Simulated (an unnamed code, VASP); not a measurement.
# HfTe2 in two plane-wave programs, part 2 of 2

Wanted: the spread between two codes on one cell, functional and k mesh. The cell is taken from a series of runs on this material, whose earlier steps may have relaxed, scaled, displaced or heated it; both programs get it as it stands.

VASP 6.6.1 and the unnamed code.

So far: Starting point; VASP: zone-centre phonons, PBEsol.

## Step 3: unnamed code: zone-centre phonons, PBEsol

Level of this step: the unnamed code beside VASP: Kohn-Sham DFT, plane waves, PBEsol (unnamed code).

The unnamed code runs on its PAW soft_1 files.

The same cell, functional, mesh and smearing now go to the unnamed code, which takes its cutoff from its data sets.

The input, input.yaml:

```yaml
crystal:
  lattice:
    - [3.8414815298, 0.0, 0.0]
    - [-1.9207407649, 3.3268205929, 0.0]
    - [0.0, 0.0, 30.424]
  atoms:
    - { symbol: Hf, position: [0.0, 0.0, 0.328687878] }
    - { symbol: Te, position: [0.3333333333, 0.6666666667, 0.3877894689] }
    - { symbol: Te, position: [0.6666666667, 0.3333333333, 0.2695862871] }
  periodic: [true, true, false]
kpoints:
  mp_grid: { grid: [12, 12, 1] }
hamiltonian:
  xc: pbesol
  pseudopotentials: { kind: paw, paw: { folder: soft_1 }, xc_functional: pbe }
scf:
  occupations: { method: methfessel_paxton, width: 0.2 }
output:
  eigenvalues: true
phonons:
  method: dfpt
```

The run is started by

```console
> dft run input.yaml --threads 4 --pin off --max-ram 16384MiB --backend cpu --events-out ev --progress --plain --runs-dir out
```

Numbers of over 12 decimals in the logs are rounded to 6 here.

Output:

```text
Warning: crystal.symmetry: narrowed to the stabiliser of the run's FFT grids — unitary ops 12 → 6. A phonons.method: dfpt run fills in the rows of the dynamical matrix that it does not solve by its symmetry operations, which is exact only for operations that map its FFT grids onto themselves: filled in by any other, the frequencies could depend on the order in which like atoms are typed, or, by more than the grids' own error, on where the crystal sits among the grids' points. Excluded: 6 operations. The run can therefore solve more perturbations, solve them on more k-points, or both, and cost more. [rest of the remark cut]
Engine: dft, aarch64-unknown-linux-gnu
Pseudopotentials: kind: paw
Pseudopotential: Hf, paw, valence charge 26, recommended cutoff 420 eV (normal), soft_1/Hf.paw
Pseudopotential: Te, paw, valence charge 16, recommended cutoff 420 eV (normal), soft_1/Te.paw
Functional definition: PBEsol
  exchange = pbesol_x
  correlation = pbesol_c
Crystal: 3 atoms, lattice volume = 388.816 Å³
Basis set: ecut = 420 eV, 7565 PW (Γ), exchange–correlation on 54×54×432 points (8 copies of the dense FFT grid, shifted against one another)
Bands: 35, of which v1, the nominal top of the filled ones, is band 29 counted from 1 (28 counted from 0)
Symmetry: 12 space group operations
k-points: 43 of 144 (irreducible under 2 space group operations, time reversal used)
Non-local potential: Hf, projectors of the file, l = 0: 3, l = 1: 2, l = 2: 2, l = 3: 3
Non-local potential: Te, projectors of the file, l = 0: 2, l = 1: 2, l = 2: 2, l = 3: 1
PAW form: soft (Blöchl's): semilocal exchange-correlation on the pseudo side does not see the compensation charge
PAW frozen core: Hf, regenerated for the run's functional, and the local potential with it (the file was generated under x = pbe(κ = 0.804, μ = 0.219515), c = pbe(β = 0.066725))
PAW frozen core: Te, regenerated for the run's functional, and the local potential with it (the file was generated under x = pbe(κ = 0.804, μ = 0.219515), c = pbe(β = 0.066725))
PAW one-centre angular grid: Hf, 590 points (default); XC on 64 Gauss nodes
PAW one-centre angular grid: Te, 590 points (default); XC on 64 Gauss nodes
Initial density: superposition of atomic densities (neutral atoms: chi_scale 0, normalization atom)
Initial wavefunctions: pseudopotential atomic-orbital guess
Functional: x = pbesol(κ = 0.804, μ = 0.123457), c = pbesol(β = 0.046)
iter 1 solved again at ethr=1.67e-3 eV; its pass at ethr=3.10e-3 eV (dr2=9.71e-1 eV) is discarded
SCF iter   1: F=—  HF=-29404.588981 eV  |F-HF|=—  |Δ(HF+E_count)|=         —  Δρ=1.30e-2  dr2=9.95e-1  ethr=1.67e-3  ⟨swp⟩=1.4  Hψ=11230  notcnv=0
preconditioner: auto → LDOS  [metal: Δε(μ)=0.112 eV  Ē_g=11.191 eV  σ=0.200 eV  W_gap=0.45  n_scr=48 (ndim 8)  ℏωp=10.3 eV  f_vac=0.748  D(μ)=0.89/eV (n_scr^D=6)  β→1.0]
SCF iter   2: F=—  HF=-29404.578274 eV  |F-HF|=—  |Δ(HF+E_count)|=   1.07e-2  S|Δr|=    0.00e0  Δρ=8.93e-3  dr2=1.07e0  ethr=1.67e-3  ⟨swp⟩=4.5  Hψ=4710  notcnv=0  defer=19
SCF iter   3: F=—  HF=-29404.346014 eV  |F-HF|=—  |Δ(HF+E_count)|=   2.32e-1  S|Δr|=    0.00e0  Δρ=3.20e-3  dr2=1.89e-1  ethr=1.67e-3  ⟨swp⟩=3.7  Hψ=3658  notcnv=0  defer=43
SCF iter   4: F=—  HF=-29404.313550 eV  |F-HF|=—  |Δ(HF+E_count)|=   3.25e-2  S|Δr|=    0.00e0  Δρ=1.13e-3  dr2=5.87e-3  ethr=3.26e-4  ⟨swp⟩=2.7  Hψ=2410  notcnv=0  defer=45
SCF iter   5: F=—  HF=-29404.312031 eV  |F-HF|=—  |Δ(HF+E_count)|=   1.52e-3  S|Δr|=    0.00e0  Δρ=3.09e-4  dr2=4.13e-4  ethr=1.01e-5  ⟨swp⟩=3.1  Hψ=3265  notcnv=0  defer=45
SCF iter   6: F=—  HF=-29404.312019 eV  |F-HF|=—  |Δ(HF+E_count)|=   1.20e-5  S|Δr|=    0.00e0  Δρ=9.08e-5  dr2=2.87e-5  ethr=7.12e-7  ⟨swp⟩=3.0  Hψ=3183  notcnv=0  defer=45
SCF iter   7: F=—  HF=-29404.312010 eV  |F-HF|=—  |Δ(HF+E_count)|=   8.44e-6  S|Δr|=    0.00e0  Δρ=3.31e-5  dr2=2.06e-6  ethr=4.94e-8  ⟨swp⟩=3.1  Hψ=3228  notcnv=0  defer=45
SCF iter   8: F=—  HF=-29404.312101 eV  |F-HF|=—  |Δ(HF+E_count)|=   9.12e-5  S|Δr|=    0.00e0  Δρ=6.98e-6  dr2=1.25e-7  ethr=3.55e-9  ⟨swp⟩=3.5  Hψ=3575  notcnv=0  defer=44
SCF iter   9: F=—  HF=-29404.312102 eV  |F-HF|=—  |Δ(HF+E_count)|=   8.58e-7  S|Δr|=    0.00e0  Δρ=8.59e-7  dr2=2.53e-9  ethr=2.16e-10  ⟨swp⟩=3.6  Hψ=3283  notcnv=0  defer=44
SCF iter  10: F=—  HF=-29404.312102 eV  |F-HF|=—  |Δ(HF+E_count)|=   2.53e-8  S|Δr|=    0.00e0  Δρ=1.70e-7  dr2=6.24e-11  ethr=4.36e-12  ⟨swp⟩=3.0  Hψ=3084  notcnv=0  defer=44
SCF iter  11: F=-29404.312102 eV  HF=-29404.312102 eV  |F-HF|=3.06e-10  |Δ(HF+E_count)|=   3.37e-9  S|Δr|=    0.00e0  Δρ=2.86e-8  dr2=3.35e-12  ethr=1.00e-12  ⟨swp⟩=23.8  Hψ=12920  notcnv=0
SCF 1 converged in 11 iterations: F = -29404.312102 eV  dr2 = 3.35e-12
  greatest PAW one-centre occupation: 0.998 electrons in one spin orbital (limit 2), on the Hf atom at site 0 (counted from 0), in its partial waves of l = 3
DFPT response loops at Γ: preconditioner auto → none (partly filled bands, converged f_vac=0.755); β = 0.50; Broyden in place of MSR1
SCF converged after 11 iterations
Stability not checked: this state was not tested for a lower state beside it, because cold or Methfessel-Paxton smearing, or corrected tetrahedra, fill the levels in a way that the test cannot read (fill_not_monotonic; see scf.lower_state_search)
Free energy (F): -29404.312102 eV
Harris-Foulkes:  -29404.312102 eV  (|F-HF|=3.06e-10)
Internal energy: -29404.313696 eV  (E = F + TS)
E sigma→0 (E₀):  -29404.312501 eV
Entropy (-TS):   0.001593 eV (0.531 meV/atom)
Fermi energy:    -4.761466 eV
--- Per-component energies (eV) ---
  E_band       = -1564.669626
  E_kinetic    = 752.895330
  E_local      = -152551.196946  (includes V_loc(G=0)·N_el)
  E_nonlocal   = 204.789725
  E_hartree    = 75672.066361
  E_xc         = -506.691122
  E_vxc        = -457.269689  (∫ρ·V_xc dr)
  E_paw        = -16765.721730  (= ΣΔE_a)
  E_vpaw       = -858.021440  (= ΣTr[D̂ρ^β])
  E_aug_tail   = 0.000276  (compensation charges beyond the density's cutoff)
  E_ewald      = 63787.543733
  E_core_change = 2.000679  (= ΣΔE_core)
  E_smearing   = 0.001593  (= −TS)
  E_closure    = 0.000000  (closes the sum)
  Σ components = -29404.312102   (vs F -29404.312102, Δ=0.00e0)
--- Band table (eV; the first three rows and the last of 43) ---
  k-point 0: bands = [... 25 lower, -6.5770, -6.3493, -4.0609, -4.0609, -3.8407, -3.6751, -3.6751, -0.7529, ... 2 higher]
  k-point 1: bands = [... 25 lower, -6.5540, -6.0201, -4.9784, -4.5278, -3.8359, -3.2721, -3.2169, -0.8932 (-0.8932°), ... 2 higher]
  k-point 2: bands = [... 25 lower, -6.5144, -6.2772, -5.8119, -5.0498, -4.0390, -2.9457, -2.7340, -1.3621 (-1.3621°), ... 2 higher]
  k-point 42: bands = [... 25 lower, -7.6031, -7.3499, -7.2336, -6.5713, -3.1938, -3.0465, -1.8688, -1.4557, ... 2 higher]
  ° read free of the cell's end (the report's vacuum.weakly_bound_levels)
--- Phonons (Γ-DFPT): 6 representative perturbations + reference, on 43 of 144 k-points (Σ response iterations 27) ---
  ASR residual: 7.916e-5 → 0.000e0 eV/Å²; symmetrization residual: 1.282e-5 eV/Å²
  The last average, over the group as it would stand without the narrowing to the FFT grids, took up to 6.164e-5 eV/Å² of the zone centre's force constants
  ASR residual per site (eV/Å²): 4.41e-5 7.92e-5 1.70e-5
  Γ frequencies (cm⁻¹): 0.00 0.00 0.00 100.71 100.71 102.23 102.23 146.04 185.36
  non-analytic LO–TO correction: not included (Born effective charges unavailable; polar crystals: no LO–TO splitting at Γ)
```

It took 2.3 min on 4 threads of Arm Neoverse V1, shared host; peak memory 2.1 GiB.

## Step 4: Comparison

Known differences besides the potentials themselves: the unnamed code cuts the interaction across the vacuum, VASP repeats the sheet without a dipole correction; the data sets hold 58 valence electrons in the unnamed code (on its PAW soft_1 files) and 22 in VASP; the cutoff is 420 eV in the unnamed code and 500 eV in VASP; the unnamed code makes its cores anew for this functional, VASP keeps those of its PBE data sets. Total energies have different zeros and are not compared.

Both answers:

| quantity | unnamed code | VASP | difference |
| --- | --- | --- | --- |
| optical mode 1 to 2 (cm⁻¹) | 100.7 | 100.8 | -0.05 % |
| optical mode 3 to 4 (cm⁻¹) | 102.2 | 101.8 | +0.40 % |
| optical mode 5 (cm⁻¹) | 146.0 | 146.3 | -0.17 % |
| optical mode 6 (cm⁻¹) | 185.4 | 185.1 | +0.14 % |

Modes are paired by rising frequency, not by their patterns, so a pair may set unlike modes beside each other; they are those without the splitting of longitudinal modes. Where the cell holds vacuum, a pressure given here is an average over it and none of the material.

## Step 5: What came out

| Property | Result |
| --- | --- |
| r.m.s. difference of the optical zone-centre modes, each program's sorted by frequency (zone-centre phonons, PBEsol) | 0.28 cm⁻¹ |

**Reading.** The r.m.s. difference of the optical zone-centre modes, each program's sorted by frequency is 0.28 cm⁻¹ (zone-centre phonons, PBEsol). The data sets hold unlike numbers of valence electrons (58 in the unnamed code and 22 in VASP), so part of the differences may come from the potentials. Such differences can come from data sets, numerical settings and the points named under the comparisons, not from the functional's error against experiment.

[Lines on the potential files, build, host, timing and source positions are cut from VASP's logs without a mark.]

[Logs are printed without paths, hosts, clocks, repeated set-up lines and the standing remarks that a program may print on its own settings, such as how far it seeks lower states.]

[Hosts, paths, dates, database ids (printed as entryN), source tags and the programs' standing remarks are cut or masked in the printed files.]

[VASP runs that did not converge can be left out without a line of their own.]
